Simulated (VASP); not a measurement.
Consider the following.

```
NiZn
1.0
    0.00000     2.63183     2.63183
    2.63183     0.00000     2.63183
    2.63183     2.63183     0.00000
Zn Ni
1 1
Cartesian
  1.31591   1.31591   1.31591
  0.00000   0.00000   0.00000
```

Calculation: r2SCAN meta-GGA, VASP's PBE PAW potentials (set 64) (plane waves; VASP). Settings: 400 eV cut-off, 13×13×13 Γ-centred mesh, tetrahedra with Blöchl corrections, potentials Zn Ni.

Problem. The job: ZnNi (space group F-43m), 2 atoms, r2SCAN, static run without spin polarisation, followed by bands along high-symmetry lines, 400 eV, 13×13×13 Γ-centred mesh. Roughly how much core time does it take on a busy server core?

Solution. About 60 core-seconds (one run on a shared machine, a rough figure). It had 84 irreducible k-points, 15 bands, up to 674 plane waves and 18 electronic steps.

The structure comes from a ZnNi entry (F-43m) of the Crystallography Open Database. Its zincblende arrangement isn't that of the known NiZn alloy, which has CsCl-type or tetragonal CuAu-type order, so the cell is best taken as hypothetical. It was relaxed first, which changed the volume by -8 %.
